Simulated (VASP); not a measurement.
VASP runs on MnTlF3 (space group Cm) share one base input (PBEsol GGA, plane waves, VASP's PBE PAW potentials (set 64)) and change the settings named in each case.

**INCAR**
```
! general
SYSTEM  = MnTlF3
PREC    = Accurate
ENCUT   = 400   ! plane-wave cut-off (eV)
LREAL   = .FALSE.
LASPH   = .TRUE.   ! aspherical one-centre terms

! electronic loop
EDIFF   = 1E-6   ! SCF stop (eV)
NELM    = 100   ! most electronic steps
ALGO    = Normal
LMAXMIX = 4   ! l cut-off of mixed one-centre charges

! smearing
ISMEAR  = -1
SIGMA   = 0.01   ! width (eV)

! functional
GGA     = PS   ! PBEsol

! spin
ISPIN   = 2

! ions
ISIF    = 2   ! forces and stress, cell fixed

! output
LWAVE   = .FALSE.
LCHARG  = .FALSE.
LORBIT  = 11   ! lm-projected
```

**KPOINTS**
```
Automatic mesh
0
Gamma
4 4 4
0 0 0
```

**POSCAR**
```
MnTlF3
1
    2.9952900000    -2.9950950000     0.0000000000
    2.9952900000     2.9950950000     0.0000000000
   -0.0018550000     0.0000000000     4.2336900000
Mn Tl F
1 1 3
Direct
  0.4977700000   0.4977700000   0.4880900000
  0.9955200000   0.9955200000   0.9906800000
  0.9980800000   0.4975200000   0.4864200000
  0.4975200000   0.9980800000   0.4864200000
  0.5007800000   0.5007800000   0.9876700000
```

POTCAR, in this order: Mn_pv Tl_d F (PBE.64 set). Program: vasp_std. The INCAR's line for the spin-polarised start is left out here.

```
change                                                                                                                         E(σ→0) (eV/atom)  pressure (GPa)  gap on the mesh (eV)
-----------------------------------------------------------------------------------------------------------------------------  ----------------  --------------  --------------------
base run                                                                                                                                -5.7022           -8.29                  0.92
GGA removed, POTCAR Mn_pv Tl_d F (LDA.64 set)                                                                                           -5.9367          -12.26                  0.70
GGA_COMPAT = .FALSE., ISPIN removed, LNONCOLLINEAR = .TRUE., LSORBIT = .TRUE., another spin-polarised start, program vasp_ncl           -5.7382           -8.38                  0.80
KPOINTS 2×2×2 Γ-centred mesh                                                                                                            -5.6916           -7.67                  1.01
LDAU = .TRUE., LDAUJ = 0 0 0, LDAUL = 2 -1 -1, LDAUTYPE = 2, LDAUU = 6.0 0 0                                                            -5.4792           -7.28                  2.81
```
 Energies of different potentials or functionals have different zeros.  With one Mn atom per cell, every run is ferromagnetic; antiferromagnetic order, which needs a larger cell, was not tried and would change the gap. Unless said otherwise, spin-orbit coupling is left out, though it shifts the bands of the heavy elements here. At 400 eV the pressure can carry a Pulay error.

Left out are runs that ran out of time, are held back, or changed the cell or the kind of run, fixed moments of cells without a moment, rows past the twelfth, gaps on odd meshes, pressures of charged cells and columns that move by less than the noise.

The structure comes from a computed database's MnTlF3 entry; how it stands against other phases isn't given here. The cell was not relaxed at this level.
